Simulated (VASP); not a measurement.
All values below come from PBEsol GGA, VASP's PBE PAW potentials (set 64) (plane waves; VASP).

A VASP calculation is set up with these files.

POSCAR:
```
ZnSe
1
    0.0000000000     2.5890748212     2.5890748212
    2.5890748212    -0.0000000000     2.5890748212
    2.5890748212     2.5890748212     0.0000000000
Zn Se
1 1
Direct
  1.0000000000   0.0000000000   1.0000000000
  0.2500000000   0.2500000000   0.2500000000
```

**KPOINTS**
```
Automatic
0
gamma
9 9 9
```

### INCAR
```
SYSTEM = ZnSe
PREC = Accurate
ENCUT = 500
EDIFF = 1E-6
NELM = 100
ALGO = Normal
LREAL = .FALSE.
LASPH = .TRUE.
ISMEAR = 0
SIGMA = 0.05
GGA = PS
LMAXMIX = 4
LWAVE = .FALSE.
LCHARG = .FALSE.
IBRION = 2
ISIF = 3
NSW = 40
EDIFFG = -0.02
PSTRESS = 300
```

POTCAR, in this order: Zn Se (PBE.64 set). Program: vasp_std.

### Question
Estimate the energy per atom (σ→0), without the PV term.

### Answer

```json
{
 "energy per atom (σ→0)": "-3.012 eV/atom"
}
```

### OSZICAR
```
...
DAV:   6    -0.606015773808E+01    0.33663E+00   -0.98249E-01  1105   0.405E+01    0.609E+00
DAV:   7    -0.602911065046E+01    0.31047E-01   -0.32129E-01   990   0.702E+00    0.254E+00
DAV:   8    -0.602483382587E+01    0.42768E-02   -0.69239E-03  1362   0.153E+00    0.573E-01
DAV:   9    -0.602419684404E+01    0.63698E-03   -0.15472E-03  1065   0.633E-01    0.641E-02
DAV:  10    -0.602418514598E+01    0.11698E-04   -0.32933E-04  1325   0.283E-01    0.357E-02
DAV:  11    -0.602419071447E+01   -0.55685E-05   -0.22037E-05   988   0.599E-02    0.627E-03
DAV:  12    -0.602419110711E+01   -0.39264E-06   -0.24015E-06   916   0.167E-02
   1 F= 0.47522693E+00 E0= 0.47522693E+00  d E =0.475227E+00
```

The compound is ZnSe in the zinc blende structure. It was relaxed first under an external pressure of 30 GPa. Real ZnSe leaves zinc blende for the rock salt structure well below this pressure, so this is a compressed metastable phase, held by the cell's symmetry. F and E0 in the last line of OSZICAR include the PV term.
